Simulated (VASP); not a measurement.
# Ta4NO3 (a cell with a defect) in VASP: relaxation of cell and atoms with LDA

Aim: the relaxation of cell and atoms of Ta4NO3 (a cell with a defect) with LDA.

All numbers are computed with VASP 6.6.1; they aren't measurements. Logs are shortened: lines on timing, memory, paths and dates and some standing lists are left out, and cuts for length are marked.

## (1) Starting point

The cell holds a defect, 8 atoms: a = 4.400 Å, b = 4.400 Å, c = 4.400 Å, α = 90.00°, β = 90.00°, γ = 90.00°.

The cell was built by a generator and needn't be a form met in nature.

## (2) Relaxation of cell and atoms, LDA

Contents of INCAR:

```
ALGO     = Normal         # electronic algorithm
EDIFF    = 1E-6           # SCF threshold, eV
EDIFFG   = -0.01          # ionic threshold
ENCUT    = 600            # plane-wave cutoff, eV
IBRION   = 2              # ionic algorithm
ISIF     = 3              # what is computed and relaxed
ISMEAR   = 1              # smearing method
KPAR     = 4            
LASPH    = T              # aspherical terms in the spheres
LCHARG   = F              # write CHGCAR
LREAL    = F              # projectors in reciprocal space
LWAVE    = F              # write WAVECAR
NELM     = 100            # most SCF steps
NSW      = 40             # ionic steps
PREC     = Accurate       # precision mode
SIGMA    = 0.2            # smearing width, eV
```

Contents of KPOINTS:

```
k-points
0
Gamma
  10 10 10
```

Contents of POSCAR:

```
Ta4NO3
1.0
    4.4000000000      0.0000000000      0.0000000000
    0.0000000000      4.4000000000      0.0000000000
    0.0000000000      0.0000000000      4.4000000000
Ta N O
4 1 3
Direct
    0.0000000000      0.0000000000      0.0000000000
    0.0000000000      0.5000000000      0.5000000000
    0.5000000000      0.0000000000      0.5000000000
    0.5000000000      0.5000000000      0.0000000000
    0.5000000000      0.5000000000      0.5000000000
    0.5000000000      0.0000000000      0.0000000000
    0.0000000000      0.5000000000      0.0000000000
    0.0000000000      0.0000000000      0.5000000000
```

Potentials or basis: VASP PAW LDA potentials, release 64 (Ta_pv, N, O).

Launch:

```console
$ cat potpaw_LDA.64/Ta_pv/POTCAR potpaw_LDA.64/N/POTCAR potpaw_LDA.64/O/POTCAR > POTCAR
$ mpirun -np 4 vasp_std > vasp.out
```

OUTCAR:

```text
EDIFF = 1E-6
   EDIFFG = -0.01
   ENCUT = 600
   IBRION = 2
   ISIF = 3
   ISMEAR = 1
   LASPH = T
   LREAL = F
   NELM = 100
   NSW = 40
   PREC = Accurate

 ion  position               nearest neighbor table
   1  0.000  0.000  0.000-   6 2.20   7 2.20   8 2.20   8 2.20   7 2.20   6 2.20   2 3.11   3 3.11
                             2 3.11   2 3.11   4 3.11   3 3.11   2 3.11   3 3.11   4 3.11   4 3.11
   2  0.000  0.500  0.500-   5 2.20   7 2.20   8 2.20   7 2.20   8 2.20   5 2.20   1 3.11   4 3.11
                             1 3.11   1 3.11   3 3.11   3 3.11   1 3.11   3 3.11   4 3.11   4 3.11
   3  0.500  0.000  0.500-   5 2.20   6 2.20   8 2.20   6 2.20   5 2.20   8 2.20   1 3.11   4 3.11
                             1 3.11   2 3.11   4 3.11   2 3.11   4 3.11   1 3.11   2 3.11   4 3.11
   4  0.500  0.500  0.000-   5 2.20   6 2.20   7 2.20   5 2.20   6 2.20   7 2.20   2 3.11   3 3.11
                             1 3.11   1 3.11   3 3.11   2 3.11   3 3.11   1 3.11   2 3.11   3 3.11
   5  0.500  0.500  0.500-   2 2.20   3 2.20   4 2.20   4 2.20   3 2.20   2 2.20
   6  0.500  0.000  0.000-   1 2.20   3 2.20   4 2.20   3 2.20   4 2.20   1 2.20
   7  0.000  0.500  0.000-   1 2.20   2 2.20   4 2.20   2 2.20   1 2.20   4 2.20
   8  0.000  0.000  0.500-   1 2.20   2 2.20   3 2.20   1 2.20   2 2.20   3 2.20

  LATTYP: Found a simple cubic cell.
 ALAT       =     4.4000000000

  Lattice vectors:

 A1 = (   4.4000000000,   0.0000000000,   0.0000000000)
 A2 = (   0.0000000000,   4.4000000000,   0.0000000000)
 A3 = (   0.0000000000,   0.0000000000,   4.4000000000)

Analysis of symmetry for initial positions (statically):
=====================================================================
 Subroutine PRICEL returns:
 Original cell was already a primitive cell.

 Routine SETGRP: Setting up the symmetry group for a
 simple cubic supercell.

 Subroutine GETGRP returns: Found 48 space group operations
 (whereof 48 operations were pure point group operations)
 out of a pool of 48 trial point group operations.

The static configuration has the point symmetry O_h .

Analysis of symmetry for dynamics (positions and initial velocities):
=====================================================================
 Subroutine PRICEL returns:
 Original cell was already a primitive cell.

 Routine SETGRP: Setting up the symmetry group for a
 simple cubic supercell.

 Subroutine GETGRP returns: Found 48 space group operations
 (whereof 48 operations were pure point group operations)
 out of a pool of 48 trial point group operations.

The dynamic configuration has the point symmetry O_h .

 Subroutine INISYM returns: Found 48 space group operations
 (whereof 48 operations are pure point group operations),
 and found     1 'primitive' translations

----------------------------------------------------------------------------------------

                                     Primitive cell

  volume of cell :      85.1840

  direct lattice vectors                    reciprocal lattice vectors
     4.400000000  0.000000000  0.000000000     0.227272727  0.000000000  0.000000000
     0.000000000  4.400000000  0.000000000     0.000000000  0.227272727  0.000000000
     0.000000000  0.000000000  4.400000000     0.000000000  0.000000000  0.227272727

  length of vectors
     4.400000000  4.400000000  4.400000000     0.227272727  0.227272727  0.227272727

  position of ions in fractional coordinates (direct lattice)
     0.000000000  0.000000000  0.000000000
     0.000000000  0.500000000  0.500000000
     0.500000000  0.000000000  0.500000000
     0.500000000  0.500000000  0.000000000
     0.500000000  0.500000000  0.500000000
     0.500000000  0.000000000  0.000000000
     0.000000000  0.500000000  0.000000000
     0.000000000  0.000000000  0.500000000

  ion indices of the primitive-cell ions
   primitive index   ion index
                 1           1
                 2           2
                 3           3
                 4           4
                 5           5
                 6           6
                 7           7
                 8           8

----------------------------------------------------------------------------------------

 KPOINTS: k-points

Automatic generation of k-mesh.
 Grid dimensions read from file:
 generate k-points for:   10   10   10

 Generating k-lattice:

  Cartesian coordinates                     Fractional coordinates (reciprocal lattice)
     0.022727273  0.000000000  0.000000000     0.100000000  0.000000000  0.000000000
     0.000000000  0.022727273  0.000000000     0.000000000  0.100000000  0.000000000
     0.000000000  0.000000000  0.022727273     0.000000000  0.000000000  0.100000000

  Length of vectors
     0.022727273  0.022727273  0.022727273

  Shift w.r.t. Gamma in fractional coordinates (k-lattice)
     0.000000000  0.000000000  0.000000000

 Subroutine IBZKPT returns following result:
 ===========================================

 Found     56 irreducible k-points:

 Following reciprocal coordinates:
            Coordinates               Weight
  0.000000  0.000000  0.000000      1.000000
  0.100000  0.000000  0.000000      6.000000
  0.200000  0.000000  0.000000      6.000000
  0.300000  0.000000  0.000000      6.000000
  0.400000  0.000000  0.000000      6.000000
  0.500000  0.000000  0.000000      3.000000
[... 16 lines left out ...]
  0.200000  0.100000  0.100000     24.000000
  0.300000  0.100000  0.100000     24.000000
 [... further k-points ...]
   k-points           NKPTS =     56   k-points in BZ     NKDIM =     56   number of bands    NBANDS=     40
   number of dos      NEDOS =    301   number of ions     NIONS =      8
   total plane-waves  NPLWV =  46656
   dimension x,y,z NGX =    36 NGY =   36 NGZ =   36
   dimension x,y,z NGXF=    72 NGYF=   72 NGZF=   72
   ions per type =               4   1   3
   NGX,Y,Z   is equivalent  to a cutoff of  13.60, 13.60, 13.60 a.u.
   NGXF,Y,Z  is equivalent  to a cutoff of  27.20, 27.20, 27.20 a.u.
 SYSTEM =  unknown system
   PREC   = accura    normal or accurate (medium, high low for compatibility)
   ISTART =      0    job   : 0-new  1-cont  2-samecut
   ICHARG =      2    charge: 1-file 2-atom 10-const
   ISPIN  =      1    spin polarized calculation?
   LNONCOLLINEAR =      F non collinear calculations
   LSORBIT =      F    spin-orbit coupling
   LASPH  =      T    aspherical Exc in radial PAW
   ENCUT  =  600.0 eV  44.10 Ry    6.64 a.u.   8.79  8.79  8.79*2*pi/ulx,y,z
   NELM   =    100;   NELMIN=  2; NELMDL= -5     # of ELM steps
   EDIFF  = 0.1E-05   stopping-criterion for ELM
   LREAL  =      F    real-space projection
   EDIFFG = -.1E-01   stopping-criterion for IOM
   NSW    =     40    number of steps for IOM
   IBRION =      2    ionic relax: 0-MD 1-quasi-New 2-CG
   NFREE  =      1    steps in history (QN), initial steepest desc. (CG)
   ISIF   =      3    stress and relaxation
   ISYM   =      2    0-nonsym 1-usesym 2-fastsym
   POTIM  = 0.5000    time-step for ionic-motion
   TEBEG  =    0.0;   TEEND  =   0.0 temperature during run
   PSTRESS=    0.0 pullay stress
   NELECT =      67.0000    total number of electrons
   NUPDOWN=      -1.0000    fix difference up-down
   EMIN   =  10.00;   EMAX   =-10.00  energy-range for DOS
   EFERMI =   0.00;   METHOD = LEGACY
   ISMEAR =     1;   SIGMA  =   0.20  broadening in eV -4-tet -1-fermi 0-gaus
   EFERMI_NEDOS =   21; number of points for ismear=-14 and -15
   IALGO  =     38    algorithm
   IMIX   =      4    mixing-type and parameters
     AMIX     =   0.40;   BMIX     =  1.00
     AMIX_MAG =   1.60;   BMIX_MAG =  1.00
  volume/ion in A,a.u.               =      10.65        71.86
  Fermi-wavevector in a.u.,A,eV,Ry     =   1.511172  2.855700 31.070799  2.283639
  Thomas-Fermi vector in A             =   2.621264
   LORBIT       =      0    0 simple, 1 ext, 2 COOP (PROOUT), +10 PAW based schemes
   GGA     = CA    functional components
   LHFCALC =     F    Hartree Fock is set to
   AEXX    =    0.0000 exact exchange contribution
   IVDW    =     0    specifies the selected vdW correction
   LEPSILON=     F    determine dielectric tensor
   LRPA    =     F    only Hartree local field effects (RPA)
 conjugate gradient relaxation of ions
 non-spin polarized calculation
 Methfessel and Paxton  Order N= 1 SIGMA  =   0.20
  energy-cutoff  :      600.00
  volume of cell :       85.18
 maximum number of plane-waves:      2897
 NGX is ok and might be reduce to    36
   NGX = 17   NGY = 17   NGZ = 17

--------------------------------------- Ionic step        1  -------------------------------------------

 number of electron      66.9999994 magnetization

 Free energy of the ion-electron system (eV)
  ---------------------------------------------------
  ext. energy  EPLUGINS =         0.00000000
  ---------------------------------------------------
  free energy    TOTEN  =       -86.36633249 eV

  energy without entropy =      -86.38076924  energy(sigma->0) =      -86.37114474

------------------------ aborting loop because EDIFF is reached ----------------------------------------

  FORCE on cell =-STRESS in cart. coord.  units (eV):
  Direction    XX          YY          ZZ          XY          YZ          ZX
  --------------------------------------------------------------------------------------
  -------------------------------------------------------------------------------------
  Total       -0.5413950     -0.5413950     -0.5413950     -0.0000000     -0.0000000      0.0000000
  in kB      -10.1827895    -10.1827895    -10.1827895     -0.0000000     -0.0000000      0.0000000
  external PRESSURE =     -10.1827895 kB  Pullay stress =       0.0000000 kB
[... 69 lines left out ...]
  energy  without entropy=      -86.3782805267  energy(sigma->0) =      -86.36874854

--------------------------------------- Ionic step        3  -------------------------------------------

 number of electron      66.9999994 magnetization

 Free energy of the ion-electron system (eV)
  ---------------------------------------------------
  ext. energy  EPLUGINS =         0.00000000
  ---------------------------------------------------
  free energy    TOTEN  =       -86.36725284 eV

  energy without entropy =      -86.38168098  energy(sigma->0) =      -86.37206222

 E-fermi :   9.7055     XC(G=0): -13.6930

 val. band max:        9.6980758621   @ k =   0.5000   0.3000   0.3000
 cond. band min:       9.7157063922   @ k =   0.5000   0.4000   0.0000
 fundamental gap:      0.0176305301
 Fermi energy:         9.7054503189

 k-point     1 :       0.0000    0.0000    0.0000
  band No.  band energies     occupation
      1     -26.8416      2.00000
      2     -26.8416      2.00000
      3     -26.8416      2.00000
      4     -26.4519      2.00000
      5     -26.4519      2.00000
      6     -26.4519      2.00000
[... 1021 lines left out ...]
     39      11.1443     -0.00000
     40      11.5024     -0.00000

 [... further k-points ...]
[... 5 lines left out ...]
  --------------------------------------------------------------------------------------
  -------------------------------------------------------------------------------------
  Total       -0.0021140     -0.0021140     -0.0021140      0.0000000     -0.0000000     -0.0000000
  in kB       -0.0398957     -0.0398957     -0.0398957      0.0000000     -0.0000000     -0.0000000
  external PRESSURE =      -0.0398957 kB  Pullay stress =       0.0000000 kB
[... 23 lines left out ...]
  FREE ENERGIE OF THE ION-ELECTRON SYSTEM (eV)
  ---------------------------------------------------
  free  energy   TOTEN  =       -86.3672528433 eV

  energy  without entropy=      -86.3816809758  energy(sigma->0) =      -86.37206222

 reached required accuracy - stopping structural energy minimisation
```

Run time: 1.9 min. Hardware: 4 MPI ranks of Intel Xeon Platinum 8488C (Sapphire Rapids), shared host; peak memory 0.31 GiB.

What came out:

| Property | Result |
| --- | --- |
| Free energy | -86.3673 eV |
| Relaxed volume | 10.61 Å³/atom |
| Relaxed cell | a = 4.395 Å, b = 4.395 Å, c = 4.395 Å, α = 90.00°, β = 90.00°, γ = 90.00° |
| Space group after relaxing (to 0.05 Å) | Pm-3m (No. 221) |
| Energy gained by relaxing | 0.1 meV/atom |
| Ionic steps | 3 |
| Pressure after relaxing | 0.0 GPa |
| Band gap on the k mesh | none (metal or under the smearing width) |

Step by step:
| step | energy change (eV) | largest force (eV/Å) | pressure (GPa) | volume (Å³) |
| --- | --- | --- | --- | --- |
| 1 | 0.0000 | 0.0000 | -1.02 | 85.18 |
| 2 | 0.0023 | 0.0000 | 1.95 | 84.35 |
| 3 | -0.0009 | 0.0000 | 0.00 | 84.89 |

Final structure:
```yaml
crystal:
  lattice:
    - [4.39501, 0.00000, 0.00000]
    - [0.00000, 4.39501, 0.00000]
    - [0.00000, 0.00000, 4.39501]
  atoms:
    - { symbol: Ta, position: [0.00000, 0.00000, 0.00000] }
    - { symbol: Ta, position: [0.00000, 0.50000, 0.50000] }
    - { symbol: Ta, position: [0.50000, 0.00000, 0.50000] }
    - { symbol: Ta, position: [0.50000, 0.50000, 0.00000] }
    - { symbol: N, position: [0.50000, 0.50000, 0.50000] }
    - { symbol: O, position: [0.50000, 0.00000, 0.00000] }
    - { symbol: O, position: [0.00000, 0.50000, 0.00000] }
    - { symbol: O, position: [0.00000, 0.00000, 0.50000] }
```

Caveat: an odd number of electrons without spin polarisation forces a metal; a magnetic or distorted state may lie lower.
